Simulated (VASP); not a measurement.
Level of theory: PBE GGA, VASP's PBE PAW potentials (set 64) (plane waves; VASP).

The input files of a VASP run:

File POSCAR:
```
MoSi2
1
   -1.6420560000     1.6341610000     3.9842860000
    1.6420560000    -1.6341610000     3.9842860000
    1.6420560000     1.6341610000    -3.9842860000
Si Mo
2 1
Direct
  0.6650000000   0.6650000000   0.0000000000
  0.3350000000   0.3350000000   0.0000000000
 -0.0000000000   0.0089420000   0.0089420000
```

File KPOINTS:
```
Automatic mesh
0
Gamma
12 12 12
0 0 0
```

INCAR:
```
! general
SYSTEM =MoSi2
PREC   =Accurate
ENCUT  =400
LREAL  =F   ! projection in real space or not
LASPH  =T   ! aspherical one-centre terms

! electronic loop
EDIFF  =1E-6
NELM   =100   ! most electronic steps
ALGO   =Normal   ! blocked Davidson
LMAXMIX=4

! smearing
ISMEAR =1   ! Methfessel-Paxton
SIGMA  =0.1   ! width (eV)

! functional
GGA    =PE   ! PBE

! ions
ISIF   =2   ! forces and stress, cell fixed

! output
LWAVE  =F
LCHARG =F
```

POTCAR, in this order: Si Mo_sv (PBE.64 set). Program: vasp_std.

What will the output report for the number of irreducible k-points (NKPTS), number of bands (NBANDS), largest plane-wave count, number of space-group operations, FFT grid (NGX, NGY, NGZ)?

The number of irreducible k-points (NKPTS) is 280. The number of bands (NBANDS) comes out as 15. The largest plane-wave count is 799, the number of space-group operations is 4 and the FFT grid (NGX, NGY, NGZ) comes out as 30 × 30 × 30.

The compound is MoSi2 in a distorted form of the tetragonal MoSi2 type structure: the cell is strained to orthorhombic and the Mo atom is shifted off its ideal site, which lowers the symmetry to Imm2. The cell was not relaxed at this level.
